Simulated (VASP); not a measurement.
# CrO2: magnetic orders, part 4 of 5

Is CrO2 a ferromagnet or an antiferromagnet at this level? The start is a cell from a database of measured crystal structures.

VASP 6.6.1, plane waves and PAW; the level of theory is named at each step.

Still holding for the runs below: The magnetic state follows from one typed start and may not be the lowest.

So far, largest spin moment in the PAW sphere (μB): step 2 (magnetic order, 6 atoms, start order ferro, PBE, DFT+U, from parallel moments) 2.37; step 3 (magnetic order, 6 atoms, start order antiferro) 2.02; step 4 (magnetic order, 12 atoms, start order antiferro q=(0,1/2,0)) 2.20; step 5 (magnetic order, 12 atoms, start order antiferro q=(0,0,1/2)) 2.10.

**8. Spin-orbit coupling, axis [0.0, 0.0, 1.0]**

This step: PBE, DFT+U (Cr d 3.5 eV), spin-orbit coupling, spin-polarised from a ferromagnetic start; plane waves and PAW (Cr_pv, O) (VASP 6.6.1).

System of this step: CrO2. The structure is tetragonal, space group P4_2/mnm (No. 136). The conventional cell has a = 4.421 Å, b = 4.421 Å, c = 2.917 Å, α = 90.00°, β = 90.00°, γ = 90.00°. Nearest to Cr lie 6 O at 1.88 to 1.92 Å. Nearest to O lie 3 Cr at 1.88 to 1.92 Å. Farther neighbours and most contacts between anions are not listed.

SAXIS turns the moments; symmetry is off, so that every direction uses the same k-points.

INCAR

```
SYSTEM = CrO2
PREC = Accurate
ENCUT = 480
EDIFF = 1E-07
NELM = 150
ISMEAR = -1
SIGMA = 0.1
LREAL = .FALSE.
ALGO = Normal
GGA = PE
LNONCOLLINEAR = .TRUE.
MAGMOM = 0 0 2.368 0 0 2.368 0 0 -0.182 0 0 -0.182 0 0 -0.182 0 0 -0.182
NBANDS = 60
GGA_COMPAT = .FALSE.
LASPH = .TRUE.
LSORBIT = .TRUE.
LORBMOM = .TRUE.
ISYM = -1
LDAU = .TRUE.
LDAUTYPE = 2
LDAUL = 2 -1
LDAUU = 3.5 0
LDAUJ = 0 0
LDAUPRINT = 1
LMAXMIX = 4
LORBIT = 11
LWAVE = .FALSE.
LCHARG = .FALSE.
KPAR = 4
AMIX = 0.2
BMIX = 1E-04
AMIX_MAG = 0.8
BMIX_MAG = 1E-04
SAXIS = 0 0 1
ISIF = 0
```

POSCAR

```
CrO2
1.0
    4.4210000000      0.0000000000      0.0000000000
    0.0000000000      4.4210000000      0.0000000000
    0.0000000000      0.0000000000      2.9170000000
Cr O
2 4
Direct
    0.0000000000      0.0000000000      0.0000000000
    0.5000000000      0.5000000000      0.5000000000
    0.3010000000      0.3010000000      0.0000000000
    0.1990000000      0.8010000000      0.5000000000
    0.6990000000      0.6990000000      0.0000000000
    0.8010000000      0.1990000000      0.5000000000
```

KPOINTS

```
Automatic mesh
0
Gamma
6 6 8
0 0 0
```

PAW data sets: Cr_pv and O (PBE family, release 64).

The run is started by

```sh
$ mpirun -np 4 vasp_ncl
```

The log of the run:

```text
[... set-up lines as in an earlier step ...]
 entering main loop
       N       E                     dE             d eps       ncg     rms          rms(c)
DAV:   1     0.661879008357E+03    0.66188E+03   -0.24930E+04 34704   0.172E+03
DAV:   2     0.364161148703E+02   -0.62546E+03   -0.58481E+03 35808   0.535E+02
DAV:   3    -0.558402439553E+02   -0.92256E+02   -0.89253E+02 40536   0.195E+02
DAV:   4    -0.592148554737E+02   -0.33746E+01   -0.32725E+01 41060   0.387E+01
DAV:   5    -0.593169324930E+02   -0.10208E+00   -0.98682E-01 45792   0.609E+00    0.412E+01
DAV:   6    -0.443081953588E+02    0.15009E+02   -0.38032E+01 42900   0.572E+01    0.186E+01
DAV:   7    -0.446712938462E+02   -0.36310E+00   -0.66449E+00 46300   0.229E+01    0.137E+01
DAV:   8    -0.445672533959E+02    0.10404E+00   -0.19559E+00 43576   0.157E+01    0.119E+01
DAV:   9    -0.447080252178E+02   -0.14077E+00   -0.69712E-01 46676   0.114E+01    0.651E+00
DAV:  10    -0.446022076431E+02    0.10582E+00   -0.45266E-01 47416   0.740E+00    0.147E+00
DAV:  11    -0.446028645125E+02   -0.65687E-03   -0.80025E-02 44324   0.248E+00    0.103E+00
DAV:  12    -0.446063794127E+02   -0.35149E-02   -0.46556E-02 38168   0.165E+00    0.843E-01
DAV:  13    -0.446057741068E+02    0.60531E-03   -0.35640E-02 37440   0.139E+00    0.462E-01
DAV:  14    -0.446069445609E+02   -0.11705E-02   -0.32180E-02 38832   0.148E+00    0.419E-01
DAV:  15    -0.446065000813E+02    0.44448E-03   -0.29291E-02 35972   0.119E+00    0.236E-01
DAV:  16    -0.446058766590E+02    0.62342E-03   -0.16788E-02 35984   0.806E-01    0.189E-01
DAV:  17    -0.446064366067E+02   -0.55995E-03   -0.19220E-02 35524   0.884E-01    0.168E-01
DAV:  18    -0.446062011583E+02    0.23545E-03   -0.13899E-02 35804   0.794E-01    0.952E-02
DAV:  19    -0.446062925164E+02   -0.91358E-04   -0.16925E-02 35404   0.845E-01    0.711E-02
DAV:  20    -0.446060680742E+02    0.22444E-03   -0.15034E-02 35252   0.801E-01    0.588E-02
DAV:  21    -0.446059208656E+02    0.14721E-03   -0.95440E-03 35228   0.667E-01    0.445E-02
DAV:  22    -0.446058395370E+02    0.81329E-04   -0.55164E-03 35584   0.522E-01    0.356E-02
DAV:  23    -0.446058488445E+02   -0.93074E-05   -0.50940E-03 35172   0.526E-01    0.346E-02
DAV:  24    -0.446058445806E+02    0.42639E-05   -0.48871E-03 34988   0.498E-01    0.327E-02
DAV:  25    -0.446058062123E+02    0.38368E-04   -0.38296E-03 34952   0.446E-01    0.272E-02
DAV:  26    -0.446057640250E+02    0.42187E-04   -0.31614E-03 35028   0.422E-01    0.242E-02
DAV:  27    -0.446057501591E+02    0.13866E-04   -0.26547E-03 34960   0.379E-01    0.213E-02
DAV:  28    -0.446057444861E+02    0.56729E-05   -0.23261E-03 35004   0.356E-01    0.207E-02
DAV:  29    -0.446057088607E+02    0.35625E-04   -0.16965E-03 35116   0.304E-01    0.156E-02
DAV:  30    -0.446056873451E+02    0.21516E-04   -0.11001E-03 35456   0.246E-01    0.127E-02
[...]
DAV:  42    -0.446056542549E+02    0.66844E-06   -0.14711E-05 36984   0.291E-02    0.176E-03
DAV:  43    -0.446056543028E+02   -0.47862E-07   -0.13216E-05 35376   0.274E-02    0.175E-03
DAV:  44    -0.446056543156E+02   -0.12836E-07   -0.11882E-05 34984   0.265E-02    0.157E-03
DAV:  45    -0.446056543555E+02   -0.39944E-07   -0.11857E-05 34920   0.265E-02    0.149E-03
DAV:  46    -0.446056541848E+02    0.17072E-06   -0.11047E-05 34856   0.254E-02    0.124E-03
DAV:  47    -0.446056540985E+02    0.86277E-07   -0.73338E-06 35000   0.205E-02    0.112E-03
DAV:  48    -0.446056539596E+02    0.13894E-06   -0.37469E-06 34856   0.149E-02    0.819E-04
DAV:  49    -0.446056539254E+02    0.34214E-07   -0.27225E-06 33376   0.123E-02    0.711E-04
DAV:  50    -0.446056538970E+02    0.28386E-07   -0.22361E-06 32872   0.113E-02    0.647E-04
DAV:  51    -0.446056538869E+02    0.10083E-07   -0.13526E-06 33664   0.889E-03    0.577E-04
DAV:  52    -0.446056538572E+02    0.29726E-07   -0.12317E-06 32700   0.832E-03    0.483E-04
DAV:  53    -0.446056538386E+02    0.18594E-07   -0.62817E-07 33116   0.599E-03
   1 F= -.44605654E+02 E0= -.44591205E+02  d E =-.288976E-01  mag=    -0.0008     0.0001     3.9991
```

Wall time 26 min (4 MPI ranks of AMD EPYC 7R43, shared host); peak memory 4.4 GiB.

Parts of OUTCAR (step 8):

```text
   k-points           NKPTS =    288   k-points in BZ     NKDIM =    288   number of bands    NBANDS=     60

   NELECT =      48.0000    total number of electrons

atom =   1  type =  1  l = 2

 onsite density matrix

spin component  1

  0.5968 -0.0000  0.2399  0.0000  0.0000     -0.0000  0.0000 -0.0000  0.0000  0.0101
 -0.0000  0.6289 -0.0000  0.2359  0.0000     -0.0000 -0.0000  0.0000  0.0041  0.0000
  0.2399 -0.0000  0.7888 -0.0000  0.0000      0.0000 -0.0000 -0.0000  0.0000  0.0038
  0.0000  0.2359 -0.0000  0.6290  0.0000     -0.0000 -0.0041 -0.0000  0.0000  0.0000
  0.0000  0.0000  0.0000  0.0000  0.5197     -0.0101 -0.0000 -0.0038 -0.0000  0.0000

spin component  2

 -0.0000  0.0018 -0.0000  0.0009  0.0000     -0.0000 -0.0009  0.0000 -0.0018 -0.0000
 -0.0013 -0.0000 -0.0002 -0.0000  0.0004     -0.0024 -0.0000 -0.0056 -0.0000 -0.0019
 -0.0000 -0.0023 -0.0001 -0.0039 -0.0000     -0.0000  0.0039 -0.0000  0.0023 -0.0000
  0.0024 -0.0000  0.0056 -0.0000 -0.0019      0.0013 -0.0000  0.0002 -0.0000  0.0004
  0.0000  0.0024 -0.0000  0.0035 -0.0000      0.0000  0.0035 -0.0000  0.0024 -0.0000

spin component  3

 -0.0000 -0.0013 -0.0000  0.0024  0.0000      0.0000  0.0024  0.0000 -0.0013 -0.0000
  0.0018 -0.0000 -0.0023 -0.0000  0.0024      0.0009  0.0000 -0.0039  0.0000 -0.0035
 -0.0000 -0.0002 -0.0001  0.0056 -0.0000     -0.0000  0.0056  0.0000 -0.0002  0.0000
  0.0009 -0.0000 -0.0039 -0.0000  0.0035      0.0018  0.0000 -0.0023  0.0000 -0.0024
  0.0000  0.0004 -0.0000 -0.0019 -0.0000      0.0000  0.0019  0.0000 -0.0004  0.0000

spin component  4

  0.2363  0.0000 -0.1128 -0.0000  0.0000      0.0000 -0.0000  0.0000  0.0000 -0.0013
  0.0000  0.1912 -0.0000 -0.1069  0.0000      0.0000 -0.0000  0.0000 -0.0007  0.0000
 -0.1128 -0.0000  0.1348 -0.0000  0.0000     -0.0000 -0.0000 -0.0000 -0.0000  0.0006
 -0.0000 -0.1069 -0.0000  0.1912 -0.0000     -0.0000  0.0007  0.0000  0.0000  0.0000
  0.0000  0.0000  0.0000 -0.0000  0.1009      0.0013 -0.0000 -0.0006 -0.0000 -0.0000

 occupancies and eigenvectors

  o =  0.0619  v =  0.0000 -0.0005  0.0001  0.0051  0.0000  0.5429  0.0002  0.8397  0.0002  0.0000      0.0000 -0.0051  0.0000  0.0003  0.0000 -0.0072 -0.0000 -0.0111 -0.0000  0.0068
  o =  0.0842  v = -0.0017 -0.0000  0.0082 -0.0000 -0.0000  0.0001 -0.5017  0.0002 -0.4984  0.0001      0.0000 -0.0000 -0.0000 -0.0000 -0.0035  0.0001 -0.4983  0.0002 -0.5016  0.0001
  o =  0.1008  v =  0.0000 -0.0058  0.0000 -0.0018  0.0000 -0.0018  0.0000  0.0093  0.0000 -0.0062      0.0000  0.0019  0.0000  0.0058 -0.0001 -0.0000 -0.0001 -0.0001 -0.0001 -0.9999
  o =  0.2980  v =  0.0043  0.0000  0.0097 -0.0001  0.0000 -0.0003  0.4982  0.0002 -0.5015  0.0000      0.0000 -0.0000 -0.0000  0.0000  0.0099  0.0003 -0.5017 -0.0002  0.4984 -0.0000
  o =  0.3092  v = -0.0001  0.0044  0.0001  0.0048  0.0000 -0.8366 -0.0003  0.5408  0.0003  0.0006      0.0000 -0.0056 -0.0000 -0.0053  0.0000  0.0732  0.0000 -0.0473 -0.0000  0.0064
  o =  0.3931  v =  0.0002  0.7070 -0.0001 -0.7067 -0.0001  0.0019 -0.0001  0.0035  0.0001 -0.0027      0.0000  0.0122 -0.0000 -0.0245 -0.0000 -0.0018  0.0000 -0.0033 -0.0000 -0.0029
  o =  0.4339  v =  0.8266 -0.0002 -0.5580  0.0001  0.0000 -0.0001 -0.0016  0.0001 -0.0041  0.0000      0.0000 -0.0000  0.0000  0.0000 -0.0725  0.0000 -0.0041 -0.0000 -0.0016  0.0000
  o =  0.5200  v = -0.0487  0.0000  0.0575  0.0000  0.0001  0.0000  0.0068 -0.0000 -0.0028  0.0000      0.0000 -0.0000  0.0000  0.0001 -0.9971 -0.0000 -0.0028 -0.0000  0.0068  0.0001
  o =  0.8650  v =  0.0001  0.7069  0.0001  0.7066  0.0001  0.0040 -0.0001 -0.0064 -0.0001  0.0056      0.0000  0.0136  0.0000  0.0260  0.0000  0.0043  0.0000 -0.0068 -0.0000 -0.0053
  o =  0.9515  v = -0.5606  0.0001 -0.8277  0.0001 -0.0000  0.0001  0.0024  0.0001 -0.0082  0.0000      0.0000  0.0000 -0.0000  0.0000 -0.0203  0.0000 -0.0082 -0.0000  0.0024 -0.0000

atom =   2  type =  1  l = 2

 onsite density matrix

spin component  1

[...]
E-fermi :   5.3481

 k-point     1 :       0.0000    0.0000    0.0000
  band No.  band energies     occupation
    ...
     45       4.2990      0.99997
     46       4.6777      0.99878
     47       4.7062      0.99837
     48       4.7189      0.99815
     49       5.3139      0.58464
     50       6.7227      0.00000
     51       6.8527      0.00000
     52       7.8306      0.00000
     53       7.8456      0.00000
     54       8.0280      0.00000
    ...

 k-point     2 :       0.1667    0.0000    0.0000
  band No.  band energies     occupation
    ...
     45       4.4558      0.99987
     46       4.4786      0.99983
     47       4.5992      0.99944
     48       4.8782      0.99098
     49       5.2390      0.74861
     50       6.6096      0.00000
     51       7.3050      0.00000
     52       7.9597      0.00000
     53       7.9939      0.00000
     54       8.3025      0.00000
    ...

 POSITION                                       TOTAL-FORCE (eV/Angst)
 -----------------------------------------------------------------------------------
      0.00000      0.00000      0.00000         0.000089     -0.000372      0.000659
      2.21050      2.21050      1.45850        -0.000277      0.000466     -0.000387
      1.33072      1.33072      0.00000        -0.015209     -0.015026     -0.000427
      0.87978      3.54122      1.45850         0.015262     -0.015201      0.000328
      3.09028      3.09028      0.00000         0.015140      0.015402     -0.000614
      3.54122      0.87978      1.45850        -0.015003      0.014730      0.000441
 -----------------------------------------------------------------------------------
    total drift:                                0.001126     -0.000246     -0.001766

  FREE ENERGIE OF THE ION-ELECTRON SYSTEM (eV)
  ---------------------------------------------------
  free  energy   TOTEN  =       -44.6056538386 eV

  energy  without entropy=      -44.5767562608  energy(sigma->0) =      -44.59120505

 orbital moment (x)

 # of ion     p       d       tot
 ----------------------------------------
  1         0.000   0.000   0.000
  2         0.000   0.000   0.000
  3        -0.000   0.000  -0.000
  4         0.000   0.000   0.000
  5         0.000   0.000   0.000
  6         0.000   0.000   0.000
 ----------------------------------------
            0.000   0.000   0.000

 orbital moment (y)

 # of ion     p       d       tot
 ----------------------------------------
  1         0.000   0.000   0.000
  2         0.000  -0.000  -0.000
  3        -0.000   0.000  -0.000
  4         0.000   0.000   0.000
  5         0.000   0.000   0.000
  6        -0.000   0.000  -0.000
 ----------------------------------------
            0.000  -0.000  -0.000

 orbital moment (z)

 # of ion     p       d       tot
 ----------------------------------------
  1        -0.000  -0.042  -0.042
  2        -0.000  -0.042  -0.042
  3        -0.003   0.000  -0.003
  4        -0.003   0.000  -0.003
  5        -0.003   0.000  -0.003
  6        -0.003   0.000  -0.003
 ----------------------------------------
           -0.012  -0.084  -0.096

 Spin-Orbit-Coupling matrix elements
 Ion:    1  E_soc:     -0.0205607
 Ion:    2  E_soc:     -0.0205607
 Ion:    3  E_soc:     -0.0002802
 Ion:    4  E_soc:     -0.0002802
 Ion:    5  E_soc:     -0.0002802
 Ion:    6  E_soc:     -0.0002803

 magnetization (x)
# of ion       s       p       d       tot
------------------------------------------
    1       -0.000  -0.000  -0.000  -0.000
    2       -0.000  -0.000  -0.001  -0.001
    3        0.000   0.000   0.000   0.000
    4        0.000   0.000   0.000   0.000
    5        0.000   0.000   0.000   0.000
    6        0.000   0.000   0.000   0.000
--------------------------------------------------
tot         -0.000   0.000  -0.001  -0.001

 magnetization (y)
# of ion       s       p       d       tot
------------------------------------------
    1        0.000   0.000   0.000   0.000
    2        0.000   0.000   0.000   0.000
    3       -0.000  -0.000   0.000  -0.000
    4       -0.000   0.000   0.000  -0.000
    5       -0.000  -0.000   0.000  -0.000
    6        0.000  -0.000   0.000  -0.000
--------------------------------------------------
tot          0.000  -0.000   0.000   0.000

 magnetization (z)
# of ion       s       p       d       tot
------------------------------------------
    1        0.027   0.035   2.305   2.368
    2        0.027   0.035   2.305   2.368
    3       -0.006  -0.177   0.000  -0.183
    4       -0.006  -0.177   0.000  -0.183
    5       -0.006  -0.177   0.000  -0.183
    6       -0.006  -0.177   0.000  -0.183
--------------------------------------------------
tot          0.031  -0.637   4.610   4.004

[... 5 parts as in an earlier step ...]

[... 7 further parts left out ...]
```

Numbers from this step:

* electronic cycles: 53
* electrons: 48
* free energy (TOTEN): -44.61 eV
* energy at zero smearing: -44.59 eV
* Fermi energy: 5.348 eV
* moment of the cell, from the last line of the log: -8.26e-4, 1.05e-4, 3.999 μB
* metallic: yes

Orbital moment by atom:

```
atom  x (μB)  y (μB)   z (μB)    size
 Cr1  0.0000  0.0000  -0.0420  0.0420
 Cr2  0.0000  0.0000  -0.0420  0.0420
  O3  0.0000  0.0000  -0.0030  0.0030
  O4  0.0000  0.0000  -0.0030  0.0030
  O5  0.0000  0.0000  -0.0030  0.0030
  O6  0.0000  0.0000  -0.0030  0.0030
```

On-site spin-orbit energy by atom:

```
atom  on-site spin-orbit energy (eV)
 Cr1                         -0.0206
 Cr2                         -0.0206
  O3                         -0.0003
  O4                         -0.0003
  O5                         -0.0003
  O6                         -0.0003
```

Spin moments are printed in the frame of SAXIS, so no table in Cartesian axes is made from them.

Energy at zero smearing: -44.59121 eV.

(Continued in part 5 of 5.)

[Lines on the potential files, build, host, timing and source positions are cut from VASP's logs without a mark.]

[Logs are printed without paths, hosts, clocks, repeated set-up lines and the standing remarks that a program may print on its own settings, such as how far it seeks lower states.]

[Hosts, paths, dates, database ids (printed as entryN), source tags and the programs' standing remarks are cut or masked in the printed files.]

[Runs that stopped without an error message from VASP are left out.]

[In band tables of VASP the shares of atoms and orbitals are scaled to a sum of 1 inside the atoms' spheres.]
